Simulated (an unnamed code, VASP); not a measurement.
**Ag2Ir (Ag-Ir-Ag stack, (111) layers) in two plane-wave programs**

One calculation is typed for both programs; each brings its own data sets. How far apart do they land? The cell is taken from a series of runs on this material, whose earlier steps may have relaxed, scaled, displaced or heated it; both programs get it as it stands.

Calculated with the unnamed code; plane waves, with VASP 6.6.1 beside it; PBE.

### 1. Starting point

The cell holds 3 atoms: 2 Ag and 1 Ir. Cell: a = 2.757 Å, b = 2.757 Å, c = 32.668 Å, α = 90.0°, β = 90.0°, γ = 120.0°. It derives from Ag2Ir. Vacuum lies along c.

Coordinates:

```xyz
3
Lattice="2.7567 0.0000 0.0000 -1.3783 2.3874 0.0000 0.0000 0.0000 32.6681" Properties=species:S:1:pos:R:3
Ag    2.7567    0.0000    5.2779
Ag    1.3783    0.7958   10.1561
Ir    0.0000    1.5916    7.7170
```

### 2. VASP: zone-centre phonons, PBE

Second derivatives magnify differences that forces hide, and they need a tight electronic threshold.

Lines of VASP's logs that name or quote its potential files are left out.

File INCAR:

```
SYSTEM = Ag2Ir
PREC = Accurate
ENCUT = 500
EDIFF = 1E-08
NELM = 120
ISMEAR = -1
SIGMA = 0.1
LREAL = .FALSE.
ALGO = Normal
GGA = PE
NBANDS = 21
LASPH = .TRUE.
LORBIT = 11
LWAVE = .FALSE.
LCHARG = .FALSE.
ISIF = 2
IBRION = 8
GGA_COMPAT = .FALSE.
NELMDL = -8
KPAR = 2
```

File POSCAR:

```
Ag2Ir
1.0
    2.7566846809      0.0000029308      0.0000000000
   -1.3783448786      2.3873574985      0.0000000000
    0.0000000000      0.0000000000     32.6681001532
Ag Ir
2 1
Direct
    1.0000000000      0.0000000000      0.1615614787
    0.6666666666      0.3333333334      0.3108887075
    0.3333333333      0.6666666667      0.2362250931
```

File KPOINTS:

```
Automatic mesh
0
Gamma
18 18 1
0 0 0
```

The projector-augmented-wave data sets are Ag and Ir (PBE family, release 64).

The run is started by

```sh
$ mpirun -np 2 vasp_std
```

Numbers of over 12 decimals in the logs are rounded to 6 here.

The program printed:

```text
[banner, memory and clock lines left out]
running    2 mpi-ranks, on    1 nodes
 distrk:  each k-point on    1 cores,    2 groups
 distr:  one band on    1 cores,    1 groups

 POSCAR found type information on POSCAR AgIr
 POSCAR found :  2 types and       3 ions
 LDA part: xc-table for (Slater+PW92), standard interpolation
 POSCAR, INCAR and KPOINTS ok, starting setup
 FFT: planning ... GRIDC
 FFT: planning ... GRID_SOFT
 FFT: planning ... GRID
 WAVECAR not read
 entering main loop
       N       E                     dE             d eps       ncg     rms          rms(c)
DAV:   1     0.212982857685E+03    0.21298E+03   -0.11791E+04  1570   0.111E+03
DAV:   2    -0.215728500567E+01   -0.21514E+03   -0.20226E+03  1902   0.274E+02
DAV:   3    -0.134400520354E+02   -0.11283E+02   -0.10504E+02  1843   0.624E+01
DAV:   4    -0.137209976310E+02   -0.28095E+00   -0.27554E+00  1897   0.995E+00
DAV:   5    -0.137260779126E+02   -0.50803E-02   -0.50773E-02  1939   0.128E+00
DAV:   6    -0.137262416005E+02   -0.16369E-03   -0.16368E-03  2046   0.221E-01
DAV:   7    -0.137262478817E+02   -0.62811E-05   -0.62809E-05  1959   0.384E-02
DAV:   8    -0.137262482184E+02   -0.33670E-06   -0.33678E-06  2034   0.796E-03    0.126E+01
DAV:   9    -0.128951005724E+02    0.83115E+00   -0.24472E+00  1762   0.168E+01    0.704E+00
DAV:  10    -0.129195540773E+02   -0.24454E-01   -0.10711E+00  1965   0.119E+01    0.343E+00
DAV:  11    -0.128899269699E+02    0.29627E-01   -0.14254E+00  2036   0.146E+01    0.231E+00
DAV:  12    -0.128019351336E+02    0.87992E-01   -0.48189E-01  1872   0.718E+00    0.429E-01
DAV:  13    -0.127985688700E+02    0.33663E-02   -0.27844E-02  1996   0.189E+00    0.199E-01
DAV:  14    -0.127982832390E+02    0.28563E-03   -0.16441E-03  1884   0.409E-01    0.588E-02
[...]
DAV:  22    -0.127983849165E+02   -0.42375E-05   -0.14314E-07  1549   0.178E-03    0.276E-04
DAV:  23    -0.127983856993E+02   -0.78281E-06   -0.16252E-08  1250   0.919E-04    0.105E-04
DAV:  24    -0.127983862901E+02   -0.59072E-06   -0.97690E-09  1194   0.452E-04    0.132E-04
DAV:  25    -0.127983863849E+02   -0.94863E-07   -0.20105E-09  1094   0.252E-04    0.340E-05
DAV:  26    -0.127983864142E+02   -0.29267E-07   -0.20464E-10  1117   0.800E-05    0.179E-05
DAV:  27    -0.127983864500E+02   -0.35783E-07   -0.25409E-10  1007   0.669E-05    0.189E-05
DAV:  28    -0.127983864606E+02   -0.10666E-07   -0.65756E-11  1042   0.556E-05    0.567E-06
DAV:  29    -0.127983864653E+02   -0.46989E-08   -0.27445E-11  1042   0.292E-05
   1 F= -.12798386E+02 E0= -.12756035E+02  d E =-.847035E-01
 Linear response reoptimize wavefunctions to high precision
DAV:   1    -0.127983864653E+02    0.39108E-10    0.13970E-12  1102   0.188E-05
 Linear response DOF=           4
 Linear response progress:
  Degree of freedom:   1/  4
       N       E                     dE             d eps       ncg     rms          rms(c)
RMM:   1    -0.283671768848E+00   -0.28367E+00   -0.19722E-01 11676   0.352E+00
RMM:   2    -0.283076808329E+00    0.59496E-03   -0.17067E-03 10286   0.389E-01    0.607E-02
RMM:   3    -0.282607131970E+00    0.46968E-03   -0.10781E-04 10413   0.747E-02    0.336E-02
RMM:   4    -0.282135759854E+00    0.47137E-03   -0.20671E-04 10693   0.857E-02    0.719E-03
RMM:   5    -0.282119650009E+00    0.16110E-04   -0.28716E-06 10758   0.143E-02    0.380E-03
RMM:   6    -0.282018674679E+00    0.10098E-03   -0.18177E-07 11091   0.346E-03    0.116E-03
RMM:   7    -0.282015899340E+00    0.27753E-05   -0.21423E-08 10122   0.109E-03    0.366E-04
RMM:   8    -0.282014110644E+00    0.17887E-05   -0.17963E-08 11324   0.753E-04    0.937E-05
RMM:   9    -0.282013181857E+00    0.92879E-06   -0.18295E-09 11399   0.150E-04    0.401E-05
RMM:  10    -0.282012535270E+00    0.64659E-06   -0.26943E-09 11297   0.572E-05    0.188E-05
RMM:  11    -0.282012531327E+00    0.39436E-08   -0.20693E-09 11496   0.214E-05    0.951E-06
 first order change of Fermi-energy   0.26683E-03
 force on displaced ion       1 direction 1 :  -0.554  -0.000   0.000
 Linear response progress:
  Degree of freedom:   2/  4
       N       E                     dE             d eps       ncg     rms          rms(c)
RMM:   1    -0.350155685776E+00   -0.35016E+00   -0.21447E-01  2711   0.368E+00
RMM:   2    -0.348535097389E+00    0.16206E-02   -0.26381E-03  2311   0.452E-01    0.143E-01
RMM:   3    -0.348563577100E+00   -0.28480E-04   -0.28028E-04  2304   0.133E-01    0.995E-02
RMM:   4    -0.348483014345E+00    0.80563E-04   -0.19320E-04  2208   0.115E-01    0.819E-02
RMM:   5    -0.348602886861E+00   -0.11987E-03   -0.13187E-04  2384   0.879E-02    0.176E-02
RMM:   6    -0.348567751784E+00    0.35135E-04   -0.13111E-05  2375   0.256E-02    0.717E-03
RMM:   7    -0.348542926175E+00    0.24826E-04   -0.22480E-06  2520   0.859E-03    0.373E-03
RMM:   8    -0.348508421253E+00    0.34505E-04   -0.88510E-07  2493   0.571E-03    0.119E-03
RMM:   9    -0.348499586539E+00    0.88347E-05   -0.32050E-08  2511   0.156E-03    0.289E-04
RMM:  10    -0.348498211221E+00    0.13753E-05   -0.67772E-09  2302   0.572E-04    0.116E-04
RMM:  11    -0.348496289256E+00    0.19220E-05   -0.23395E-09  2605   0.228E-04    0.477E-05
RMM:  12    -0.348496417761E+00   -0.12851E-06   -0.22512E-10  2582   0.713E-05    0.258E-05
RMM:  13    -0.348496576769E+00   -0.15901E-06   -0.14758E-09  2696   0.563E-05    0.181E-05
RMM:  14    -0.348496800489E+00   -0.22372E-06   -0.32499E-09  2753   0.704E-05    0.105E-05
RMM:  15    -0.348496981382E+00   -0.18089E-06    0.44371E-10  2753   0.368E-05    0.691E-06
RMM:  16    -0.348496988597E+00   -0.72152E-08   -0.11765E-09  2649   0.169E-05    0.238E-06
 first order change of Fermi-energy   0.13397E+00
 force on displaced ion       1 direction 3 :   0.000  -0.000  -3.555
 Linear response progress:
  Degree of freedom:   3/  4
       N       E                     dE             d eps       ncg     rms          rms(c)
RMM:   1    -0.171092177099E+00   -0.17109E+00   -0.14104E-01  6627   0.221E+00
RMM:   2    -0.170556578351E+00    0.53560E-03   -0.43693E-03  5581   0.411E-01    0.104E-01
RMM:   3    -0.169758585228E+00    0.79799E-03   -0.27258E-04  5555   0.104E-01    0.582E-02
RMM:   4    -0.169070640859E+00    0.68794E-03   -0.55487E-04  5927   0.115E-01    0.122E-02
RMM:   5    -0.169069242134E+00    0.13987E-05   -0.10596E-05  5977   0.238E-02    0.105E-02
RMM:   6    -0.168952322150E+00    0.11692E-03   -0.13893E-06  5463   0.792E-03    0.367E-03
RMM:   7    -0.168935430893E+00    0.16891E-04   -0.19137E-06  6124   0.750E-03    0.183E-03
RMM:   8    -0.168937924462E+00   -0.24936E-05   -0.83360E-08  6266   0.194E-03    0.157E-03
RMM:   9    -0.168956030765E+00   -0.18106E-04   -0.47021E-08  5994   0.133E-03    0.208E-04
RMM:  10    -0.168962999938E+00   -0.69692E-05   -0.13412E-08  6203   0.716E-04    0.430E-04
RMM:  11    -0.168960682846E+00    0.23171E-05   -0.16050E-09  6040   0.244E-04    0.251E-04
RMM:  12    -0.168957380264E+00    0.33026E-05   -0.39213E-09  6208   0.290E-04    0.109E-05
RMM:  13    -0.168957406218E+00   -0.25954E-07    0.16888E-09  6316   0.562E-05    0.754E-06
RMM:  14    -0.168957432439E+00   -0.26221E-07    0.42621E-10  6303   0.134E-05    0.717E-06
RMM:  15    -0.168957481757E+00   -0.49318E-07   -0.66955E-10  5900   0.115E-05    0.222E-06
RMM:  16    -0.168957498743E+00   -0.16986E-07    0.44669E-10  5696   0.766E-06    0.100E-06
RMM:  17    -0.168957511522E+00   -0.12779E-07    0.15114E-09  5656   0.717E-06    0.164E-07
RMM:  18    -0.168957512258E+00   -0.73632E-09    0.57158E-10  4585   0.662E-06    0.154E-07
 first order change of Fermi-energy  -0.10859E-02
 force on displaced ion       3 direction 1 :  -1.167  -0.000   0.000
 Linear response progress:
  Degree of freedom:   4/  4
       N       E                     dE             d eps       ncg     rms          rms(c)
RMM:   1    -0.264543033900E+00   -0.26454E+00   -0.17439E-01  2936   0.234E+00
RMM:   2    -0.259383505479E+00    0.51595E-02   -0.40957E-03  2185   0.466E-01    0.194E-01
RMM:   3    -0.259326523357E+00    0.56982E-04   -0.38976E-04  2439   0.127E-01    0.124E-01
RMM:   4    -0.259914504269E+00   -0.58798E-03   -0.42104E-04  2586   0.101E-01    0.534E-02
RMM:   5    -0.259701277675E+00    0.21323E-03   -0.20584E-04  2589   0.738E-02    0.153E-02
RMM:   6    -0.259682774306E+00    0.18503E-04   -0.41252E-06  2376   0.128E-02    0.966E-03
RMM:   7    -0.259625327734E+00    0.57447E-04   -0.61612E-06  2376   0.137E-02    0.222E-03
RMM:   8    -0.259623859587E+00    0.14681E-05   -0.68179E-07  2512   0.393E-03    0.142E-03
RMM:   9    -0.259622012465E+00    0.18471E-05   -0.94562E-08  2472   0.191E-03    0.459E-04
RMM:  10    -0.259618891813E+00    0.31207E-05   -0.48594E-08  2449   0.555E-04    0.213E-04
RMM:  11    -0.259614976767E+00    0.39150E-05   -0.24182E-08  2518   0.381E-04    0.657E-05
RMM:  12    -0.259615324535E+00   -0.34777E-06   -0.51937E-09  2581   0.864E-05    0.431E-05
RMM:  13    -0.259615908158E+00   -0.58362E-06   -0.40493E-09  2598   0.107E-04    0.281E-05
RMM:  14    -0.259615884199E+00    0.23959E-07    0.73960E-11  2693   0.728E-05    0.278E-05
RMM:  15    -0.259615695285E+00    0.18891E-06   -0.88369E-09  2621   0.615E-05    0.595E-06
RMM:  16    -0.259615643768E+00    0.51517E-07    0.12005E-08  2680   0.263E-05    0.694E-06
RMM:  17    -0.259615686383E+00   -0.42615E-07    0.88587E-09  2762   0.326E-05    0.261E-06
RMM:  18    -0.259615661175E+00    0.25208E-07   -0.24664E-09  2387   0.106E-05    0.175E-06
RMM:  19    -0.259615677889E+00   -0.16714E-07   -0.21808E-09  2435   0.119E-05    0.576E-07
RMM:  20    -0.259615681845E+00   -0.39556E-08   -0.17520E-09  2123   0.741E-06    0.463E-07
 first order change of Fermi-energy   0.23128E-02
 force on displaced ion       3 direction 3 :  -0.000  -0.000  -6.722
 Linear response finished
```

Hardware: 2 MPI ranks of AMD EPYC 9R45 (Zen 5), shared host.

From OUTCAR (step 2):

```text
ion  position               nearest neighbor table
   1  0.000  0.000  0.162-   3 2.91   3 2.91   3 2.91
   2  0.667  0.333  0.311-   3 2.91   3 2.91   3 2.91
   3  0.333  0.667  0.236-   2 2.91   1 2.91   2 2.91   1 2.91   2 2.91   1 2.91

  LATTYP: Found a hexagonal cell.
 ALAT       =     2.7566846809
 C/A-ratio  =    11.8505030262

 Subroutine GETGRP returns: Found 12 space group operations
 (whereof  6 operations were pure point group operations)

The static configuration has the point symmetry C_3v.
 The point group associated with its full space group is D_3d.

 Found     37 irreducible k-points:

   k-points           NKPTS =     37   k-points in BZ     NKDIM =     37   number of bands    NBANDS=     21

   dimension x,y,z NGX =    20 NGY =   20 NGZ =  240
   dimension x,y,z NGXF=    40 NGYF=   40 NGZF=  480

   ENCUT  =  500.0 eV  36.75 Ry    6.06 a.u.   5.03  5.03 59.56*2*pi/ulx,y,z

   NELECT =      31.0000    total number of electrons

 k-points in reciprocal lattice and weights: Automatic mesh
   0.00000000  0.00000000  0.00000000       0.003
   0.05555556  0.00000000  0.00000000       0.019
   0.11111111  0.00000000  0.00000000       0.019
   0.16666667  0.00000000  0.00000000       0.019
   0.22222222  0.00000000  0.00000000       0.019
   0.27777778  0.00000000  0.00000000       0.019
   0.33333333  0.00000000  0.00000000       0.019
   0.38888889  0.00000000  0.00000000       0.019
   0.44444444  0.00000000  0.00000000       0.019
[...]
0.33333333  0.27777778  0.00000000       0.037
   0.33333333  0.33333333  0.00000000       0.006

 average (electrostatic) potential at core
       1 -80.6810       2 -80.6810       3 -59.8935

  Total        0.1743624      0.1743624     -0.2331407     -0.0000000     -0.0000000     -0.0000000
  in kB        1.2993759      1.2993759     -1.7374010     -0.0000000     -0.0000000     -0.0000000
  external PRESSURE =       0.2871169 kB  Pullay stress =       0.0000000 kB

  energy-cutoff  :      500.00
  volume of cell :      215.00
      direct lattice vectors                 reciprocal lattice vectors
     2.756684681  0.000002931  0.000000000     0.362754360  0.209436841  0.000000000
    -1.378344879  2.387357499  0.000000000    -0.000000445  0.418872911  0.000000000
     0.000000000  0.000000000 32.668100153     0.000000000  0.000000000  0.030610902

 POSITION                                       TOTAL-FORCE (eV/Angst)
 -----------------------------------------------------------------------------------
      0.00000      0.00000      5.27791         0.000000     -0.000000      0.043402
      1.37834      0.79579     10.15614        -0.000000      0.000000     -0.043402
     -0.00000      1.59157      7.71703         0.000000      0.000000      0.000000
 -----------------------------------------------------------------------------------
    total drift:                                0.000000     -0.000000      0.000071

 Eigenvectors and eigenvalues of the dynamical matrix
 ----------------------------------------------------

   1 f  =    4.018638 THz    25.249845 2PiTHz  134.047323 cm-1    16.619742 meV
             X         Y         Z           dx          dy          dz
      0.000000  0.000000  5.277907     0.000000    0.000000    0.485154
      1.378341  0.795788 10.156143     0.000000    0.000000    0.485154
     -0.000002  1.591573  7.717025    -0.000000   -0.000000   -0.727496

   2 f  =    2.916829 THz    18.326975 2PiTHz   97.294932 cm-1    12.063029 meV
             X         Y         Z           dx          dy          dz
      0.000000  0.000000  5.277907     0.000000    0.000000    0.707107
      1.378341  0.795788 10.156143     0.000000    0.000000   -0.707107
     -0.000002  1.591573  7.717025    -0.000000   -0.000000    0.000000

   3 f  =    1.661851 THz    10.441715 2PiTHz   55.433370 cm-1     6.872859 meV
             X         Y         Z           dx          dy          dz
      0.000000  0.000000  5.277907     0.038045   -0.479586   -0.000000
      1.378341  0.795788 10.156143     0.038045   -0.479586   -0.000000
     -0.000002  1.591573  7.717025    -0.057956    0.730576   -0.000000

   4 f  =    1.661851 THz    10.441715 2PiTHz   55.433370 cm-1     6.872859 meV
             X         Y         Z           dx          dy          dz
      0.000000  0.000000  5.277907    -0.479586   -0.038045    0.000000
      1.378341  0.795788 10.156143    -0.479586   -0.038045   -0.000000
     -0.000002  1.591573  7.717025     0.730576    0.057956   -0.000000

   5 f  =    1.109645 THz     6.972103 2PiTHz   37.013761 cm-1     4.589119 meV
             X         Y         Z           dx          dy          dz
      0.000000  0.000000  5.277907     0.055923   -0.704892   -0.000000
      1.378341  0.795788 10.156143    -0.055923    0.704892    0.000000
     -0.000002  1.591573  7.717025     0.000000   -0.000000    0.000000

   6 f  =    1.109645 THz     6.972103 2PiTHz   37.013761 cm-1     4.589119 meV
             X         Y         Z           dx          dy          dz
      0.000000  0.000000  5.277907     0.704892    0.055923   -0.000000
      1.378341  0.795788 10.156143    -0.704892   -0.055923    0.000000
     -0.000002  1.591573  7.717025    -0.000000    0.000000    0.000000

   7 f/i=    0.001728 THz     0.010859 2PiTHz    0.057648 cm-1     0.007147 meV
             X         Y         Z           dx          dy          dz
      0.000000  0.000000  5.277907    -0.000000    0.000000   -0.514418
      1.378341  0.795788 10.156143    -0.000000    0.000000   -0.514418
     -0.000002  1.591573  7.717025    -0.000000    0.000000   -0.686111

   8 f/i=    0.013788 THz     0.086635 2PiTHz    0.459933 cm-1     0.057024 meV
             X         Y         Z           dx          dy          dz
      0.000000  0.000000  5.277907    -0.512138    0.079150    0.000000
      1.378341  0.795788 10.156143    -0.512138    0.079150    0.000000
     -0.000002  1.591573  7.717025    -0.672385    0.103915    0.000000

   9 f/i=    0.013788 THz     0.086635 2PiTHz    0.459933 cm-1     0.057024 meV
             X         Y         Z           dx          dy          dz
      0.000000  0.000000  5.277907    -0.079150   -0.512138   -0.000000
      1.378341  0.795788 10.156143    -0.079150   -0.512138   -0.000000
     -0.000002  1.591573  7.717025    -0.103915   -0.672385   -0.000000

 ELASTIC MODULI CONTR FROM IONIC RELAXATION (kBar)
 Direction    XX          YY          ZZ          XY          YZ          ZX
 --------------------------------------------------------------------------------
 XX         -94.4697    -79.5901   -171.3413      0.0000     11.4868     -0.0000
 YY         -79.5901    -94.4697   -171.3413      0.0000    -11.4868      0.0000
 ZZ        -171.3413   -171.3413   -337.3305      0.0000      0.0000     -0.0000
 XY           0.0000      0.0000      0.0000     -7.4398      0.0000     12.0570
 YZ          11.4868    -11.4868      0.0000      0.0000    -17.7353      0.0000
 ZX          -0.0000      0.0000     -0.0000     12.0570      0.0000    -19.5396
 --------------------------------------------------------------------------------
```

(Part 1 of 2 ends here.)

[Lines on the potential files, build, host, timing and source positions are cut from VASP's logs without a mark.]

[Logs are printed without paths, hosts, clocks, repeated set-up lines and the standing remarks that a program may print on its own settings, such as how far it seeks lower states.]

[Hosts, paths, dates, database ids (printed as entryN), source tags and the programs' standing remarks are cut or masked in the printed files.]

[VASP runs that did not converge can be left out without a line of their own.]
